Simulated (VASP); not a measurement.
Consider the following.

```
C
1.0
    0.00000     1.81917     1.81917
    1.81917     0.00000     1.81917
    1.81917     1.81917     0.00000
C
2
Direct
  0.98076   0.01924   0.04672
  0.25000   0.25000   0.25000
```

The numbers are results of PBE GGA, VASP's PBE PAW potentials (set 64) (plane waves; VASP), not measurements. Settings: 520 eV cut-off, 9×9×9 Γ-centred mesh, Gaussian smearing of 0.050 eV, potentials C.

Energy and stress use the plane-wave basis of the starting cell.

Problem. The ions, cell shape and volume are relaxed. Predict the relaxed structure.

Solution. 
```
C
1.0
    0.00011     1.78653     1.78656
    1.78638     0.00010     1.78657
    1.78652     1.78669    -0.00004
C
2
Direct
  0.99036   0.00960   0.02338
  0.24040   0.25963   0.27335
```
Space group Fd-3m (227), at a tolerance of 0.03 Å.

Problem. How do energy and volume change from the first to the last step?

Solution. The energy (σ→0) changes by -159.9 meV/atom and the volume by -5.3 %, in 11 ionic steps.

| step | E(σ→0) (eV) | max force (eV/Å) | pressure (GPa) | volume (Å³) |
|---|---|---|---|---|
| 1 | -17.8670 | 4.229 | -16.26 | 12.04 |
| 2 | -16.9985 | 7.659 | 39.54 | 11.01 |
| 3 | -18.1687 | 0.712 | -10.61 | 11.71 |
| 4 | -18.1708 | 0.710 | -9.44 | 11.67 |
| 5 | -18.1709 | 0.688 | -9.70 | 11.68 |
| 6 | -18.1494 | 1.472 | 11.41 | 11.13 |
| 7 | -18.1857 | 0.213 | -2.13 | 11.46 |
| 8 | -18.1848 | 0.337 | 2.12 | 11.35 |
| 9 | -18.1867 | 0.028 | -0.37 | 11.41 |
| 10 | -18.1867 | 0.032 | 0.29 | 11.40 |
| 11 | -18.1867 | 0.005 | -0.01 | 11.40 |

The compound is C in the diamond structure. In the starting cell atoms are displaced from their ideal sites. This run relaxes it. The displaced start has only inversion symmetry, so the diamond symmetry of the result was found by the relaxation, not imposed.
